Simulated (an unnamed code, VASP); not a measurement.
# CoCl2 (2H CoCl2 monolayer): VASP beside the unnamed code, part 2 of 2

Wanted: the spread between two codes on one cell, functional and k mesh. Of the first pair: The structure shown is the start of the unnamed-code relaxation below; VASP solves that cell, so the two are compared at the walk's first step.

VASP 6.6.1 and the unnamed code.

So far: Set-up; the unnamed code: relaxation, PBE; VASP: single point, PBE, start cell, pair 1.

### 3. VASP: single point, PBE, start cell, pair 1 (continued)

Level of this step: PBE, spin-polarised from a ferromagnetic start; plane waves and PAW (Co, Cl) (VASP).

Numbers of over 12 decimals in the logs are rounded to 6 here.

Parts of OUTCAR (step 3):

```text
ion  position               nearest neighbor table
   1  0.000  0.000  0.500-   2 2.23   3 2.23   2 2.23   3 2.23   2 2.23   3 2.23
   2  0.333  0.667  0.593-   1 2.23   1 2.23   1 2.23
   3  0.333  0.667  0.407-   1 2.23   1 2.23   1 2.23

  LATTYP: Found a hexagonal cell.
 ALAT       =     2.9047200000
 C/A-ratio  =     5.4910628219

 Subroutine GETGRP returns: Found 12 space group operations
 (whereof 12 operations were pure point group operations)

The static configuration has the point symmetry D_3h.

 Found      8 irreducible k-points:

   k-points           NKPTS =      8   k-points in BZ     NKDIM =      8   number of bands    NBANDS=     21

   dimension x,y,z NGX =    24 NGY =   24 NGZ =  120
   dimension x,y,z NGXF=    48 NGYF=   48 NGZF=  240

   ENCUT  =  520.0 eV  38.22 Ry    6.18 a.u.   5.40  5.40 29.66*2*pi/ulx,y,z

   NELECT =      23.0000    total number of electrons

 k-points in reciprocal lattice and weights: Automatic mesh
   0.00000000  0.00000000  0.00000000       0.020
   0.14285714  0.00000000  0.00000000       0.122
   0.28571429  0.00000000  0.00000000       0.122
   0.42857143  0.00000000  0.00000000       0.122
   0.14285714  0.14285714  0.00000000       0.122
   0.28571429  0.14285714  0.00000000       0.245
   0.42857143  0.14285714  0.00000000       0.122
   0.28571429  0.28571429  0.00000000       0.122

 average (electrostatic) potential at core
       1 -89.4639       2 -96.8673       3 -96.8673

 E-fermi :  -0.2842

 spin component 1
 k-point     1 :       0.0000    0.0000    0.0000
  band No.  band energies     occupation
    ...
      9      -3.1113      1.00000
     10      -0.8584      0.99999
     11      -0.8584      0.99999
     12      -0.7403      0.99989
     13      -0.7403      0.99989
     14       3.7676      0.00000
     15       4.4558      0.00000
     16       5.1377      0.00000
     17       6.3873      0.00000
     18       7.5288      0.00000
    ...

 k-point     2 :       0.1429    0.0000    0.0000
  band No.  band energies     occupation
    ...
      9      -3.2237      1.00000
     10      -1.6108      1.00000
     11      -1.4996      1.00000
     12      -1.1084      1.00000
     13      -0.8081      0.99997
     14       4.2925      0.00000
     15       4.9119      0.00000
     16       5.6776      0.00000
     17       6.8558      0.00000
     18       7.9699      0.00000
    ...

 k-point     3 :       0.2857    0.0000    0.0000
  band No.  band energies     occupation
    ...
      9      -3.5945      1.00000
     10      -1.9600      1.00000
     11      -1.8169      1.00000
     12      -1.6458      1.00000
     13      -0.7458      0.99990
     14       5.4878      0.00000
     15       5.8317      0.00000
     16       6.1754      0.00000
     17       6.9603      0.00000
     18       7.6637      0.00000
    ...

 k-point     4 :       0.4286    0.0000    0.0000
  band No.  band energies     occupation
    ...
      9      -3.5710      1.00000
     10      -2.3200      1.00000
     11      -1.9616      1.00000
     12      -1.0115      1.00000
     13      -0.7278      0.99986
     14       3.8231      0.00000
     15       6.1970      0.00000
     16       6.7918      0.00000
     17       7.4355      0.00000
     18       8.0986      0.00000
    ...

 k-point     5 :       0.1429    0.1429    0.0000
  band No.  band energies     occupation
    ...
      9      -3.4879      1.00000
     10      -1.9730      1.00000
     11      -1.9708      1.00000
     12      -1.6972      1.00000
     13      -0.8184      0.99998
     14       5.2057      0.00000
     15       5.7775      0.00000
     16       6.2666      0.00000
     17       6.9454      0.00000
     18       8.6250      0.00000
    ...

 k-point     6 :       0.2857    0.1429    0.0000
  band No.  band energies     occupation
    ...
      9      -3.5141      1.00000
     10      -2.1838      1.00000
     11      -1.9515      1.00000
     12      -1.5951      1.00000
     13      -0.8550      0.99999
     14       4.8095      0.00000
     15       6.7667      0.00000
     16       7.1931      0.00000
     17       7.7834      0.00000
     18       8.6360      0.00000
    ...

  Total       11.2374160     11.2374132      7.0244309      0.0000000      0.0000000      0.0000000
  in kB      154.4817658    154.4817276     96.5654825      0.0000000      0.0000000      0.0000000
  external PRESSURE =     135.1763253 kB  Pullay stress =       0.0000000 kB

  energy-cutoff  :      520.00
  volume of cell :      116.55
      direct lattice vectors                 reciprocal lattice vectors
     2.904720000  0.000000000  0.000000000     0.344267262  0.198762821  0.000000000
    -1.452360000  2.515561000  0.000000000     0.000000000  0.397525641  0.000000000
     0.000000000  0.000000000 15.950000000     0.000000000  0.000000000  0.062695925

 POSITION                                       TOTAL-FORCE (eV/Angst)
 -----------------------------------------------------------------------------------
      0.00000      0.00000      7.97500        -0.000000      0.000000      0.000000
      0.00000      1.67704      9.45151         0.000000     -0.000000      2.387508
      0.00000      1.67704      6.49849         0.000000     -0.000000     -2.387508
 -----------------------------------------------------------------------------------
    total drift:                                0.000000     -0.000587      0.000000

  FREE ENERGIE OF THE ION-ELECTRON SYSTEM (eV)
  ---------------------------------------------------
  free  energy   TOTEN  =       -10.3992148463 eV

  energy  without entropy=      -10.3733407287  energy(sigma->0) =      -10.38627779

 total charge
# of ion       s       p       d       tot
------------------------------------------
    1        0.382   0.549   7.368   8.298
    2        1.620   3.559   0.000   5.179
    3        1.620   3.559   0.000   5.179
--------------------------------------------------
tot          3.621   7.667   7.368  18.656

 magnetization (x)
# of ion       s       p       d       tot
------------------------------------------
    1        0.004   0.006   2.228   2.238
    2        0.017   0.282   0.000   0.300
    3        0.017   0.282   0.000   0.300
--------------------------------------------------
tot          0.039   0.570   2.228   2.838

[... 6 further parts left out ...]
```

### 4. Differences

Known differences besides the potentials themselves: VASP starts from the moments at which the unnamed code ended; the data sets hold 31 valence electrons in the unnamed code (on its PAW soft_1 files) and 23 in VASP; the cutoff is 420 eV in the unnamed code and 520 eV in VASP. Total energies have different zeros and are not compared.

Forces (eV/Å; atoms numbered as in POSCAR):

| atom | unnamed code x, y, z | VASP x, y, z |
| --- | --- | --- |
| Co1 | 0.000, 0.000, 0.000 | 0.000, 0.000, 0.000 |
| Cl2 | 0.000, 0.000, 2.416 | 0.000, 0.000, 2.388 |
| Cl3 | 0.000, 0.000, -2.416 | 0.000, 0.000, -2.388 |

The forces differ by 13 meV/Å r.m.s., which is 1.2 % of the r.m.s. force of 1.125 eV/Å (both taken over all components). Moments aren't recorded for both runs of this pair, so they may hold unlike magnetic states. Where the cell holds vacuum, a pressure given here is an average over it and none of the material.

### 5. The unnamed code: relaxation, PBE

This run makes the geometry at which the two programs are then compared.

The structure compared here is the end of the unnamed-code relaxation.

This is the run of step 2 again, met here at its other cell.

### 6. VASP: single point, PBE, cell relaxed in part, pair 2

The same cell, functional, mesh and smearing now go to VASP, with its own data sets.

INCAR reads:

```
SYSTEM = CoCl2
PREC = Accurate
ENCUT = 600
EDIFF = 1E-06
NELM = 200
ISMEAR = -1
SIGMA = 0.05
LREAL = .FALSE.
ALGO = Normal
GGA = PE
NBANDS = 21
ISPIN = 2
MAGMOM = 2.45 0.21 0.21
LASPH = .TRUE.
LMAXMIX = 4
LORBIT = 11
LWAVE = .FALSE.
LCHARG = .FALSE.
ISIF = 2
GGA_COMPAT = .FALSE.
```

POSCAR reads:

```
CoCl2
1.0
    3.3769326168      0.0000000000      0.0000000000
   -1.6884663084      2.9245094330      0.0000000000
    0.0000000000      0.0000000000     15.9500000000
Co Cl
1 2
Direct
    0.0000000000      0.0000000000      0.5000000000
    0.3333333333      0.6666666667      0.5936965147
    0.3333333333      0.6666666667      0.4063034853
```

KPOINTS reads:

```
Automatic mesh
0
Gamma
7 7 1
0 0 0
```

Potentials, in the order of the species: Co and Cl (PBE family, release 64).

On the command line:

```bash
$ mpirun -np 1 vasp_std
```

What it wrote:

```text
[... set-up lines as in an earlier step ...]
 entering main loop
       N       E                     dE             d eps       ncg     rms          rms(c)
DAV:   1     0.188314472839E+03    0.18831E+03   -0.92077E+03   672   0.960E+02
DAV:   2     0.150130097399E+02   -0.17330E+03   -0.16007E+03   805   0.216E+02
DAV:   3    -0.125207486017E+02   -0.27534E+02   -0.27138E+02   828   0.898E+01
DAV:   4    -0.132916018666E+02   -0.77085E+00   -0.76912E+00   855   0.193E+01
[...]
DAV:  20    -0.119540895631E+02   -0.88566E-05   -0.13422E-07   679   0.355E-03    0.153E-03
DAV:  21    -0.119541015420E+02   -0.11979E-04   -0.27831E-07   649   0.339E-03    0.128E-03
DAV:  22    -0.119541024643E+02   -0.92226E-06   -0.55896E-08   656   0.164E-03
   1 F= -.11954102E+02 E0= -.11938691E+02  d E =-.308235E-01  mag=     3.0000
```

OUTCAR, selected parts (step 6):

```text
  Total       -0.0516496     -0.0516496     -0.0454443      0.0000000      0.0000000      0.0000000
  in kB       -0.5253411     -0.5253411     -0.4622254      0.0000000      0.0000000      0.0000000
  external PRESSURE =      -0.5043025 kB  Pullay stress =       0.0000000 kB

 POSITION                                       TOTAL-FORCE (eV/Angst)
 -----------------------------------------------------------------------------------
      0.00000      0.00000      7.97500        -0.000000      0.000000      0.000000
     -0.00000      1.94967      9.46946         0.000000     -0.000000     -0.011508
     -0.00000      1.94967      6.48054         0.000000     -0.000000      0.011508
 -----------------------------------------------------------------------------------
    total drift:                                0.000001     -0.000000     -0.000000

  FREE ENERGIE OF THE ION-ELECTRON SYSTEM (eV)
  ---------------------------------------------------
  free  energy   TOTEN  =       -11.9541024643 eV

  energy  without entropy=      -11.9232789960  energy(sigma->0) =      -11.93869073

 magnetization (x)
# of ion       s       p       d       tot
------------------------------------------
    1        0.008   0.008   2.428   2.444
    2        0.011   0.204   0.000   0.215
    3        0.011   0.204   0.000   0.215
--------------------------------------------------
tot          0.029   0.417   2.428   2.874

[... 1 part as in an earlier step ...]

[... 2 further parts left out ...]
[key lines of the parts left out:]
E-fermi :  -2.2358
```

### 7. Differences

What differs besides the data sets and the points named for the pairs above, as far as they apply: the data sets hold 31 valence electrons in the unnamed code (on its PAW soft_1 files) and 23 in VASP; the cutoff is 420 eV in the unnamed code and 600 eV in VASP; the unnamed code's pressure holds a Pulay correction, VASP's none; site moments are counted in spheres of each program's own size. Total energies have different zeros and are not compared.

Compared:

| quantity | unnamed code | VASP | difference |
| --- | --- | --- | --- |
| pressure (GPa) | 0.00 | -0.05 | +0.05 |
| total moment (μB) | 3.00 | 3.00 | 0.00 |
| moment on Co1 (μB) | 2.45 | 2.44 | 0.00 |
| moment on Cl2 (μB) | 0.21 | 0.21 | 0.00 |
| moment on Cl3 (μB) | 0.21 | 0.21 | 0.00 |

The largest component of a force difference here is 11 meV/Å. Where the cell holds vacuum, a pressure given here is an average over it and none of the material.

### 8. Outcome

```yaml
r_m_s_force_difference_single_point_pbe_start_cell_pair_1: 1.2 % of the r.m.s. force
difference_in_total_moment_single_point_pbe_cell_relaxed_in_part_pair_2: 0 μB
```

**Reading.** The r.m.s. force difference is 1.2 % of the r.m.s. force (single point, PBE, start cell, pair 1), within the 3 % picked in this series as the mark of a large difference. The data sets hold unlike numbers of valence electrons (31 in the unnamed code and 23 in VASP), so part of the differences may come from the potentials. How closely two codes agree says nothing of how well the functional describes the real material.

[Lines on the potential files, build, host, timing and source positions are cut from VASP's logs without a mark.]

[Logs are printed without paths, hosts, clocks, repeated set-up lines and the standing remarks that a program may print on its own settings, such as how far it seeks lower states.]

[Hosts, paths, dates, database ids (printed as entryN), source tags and the programs' standing remarks are cut or masked in the printed files.]

[VASP runs that did not converge can be left out without a line of their own.]
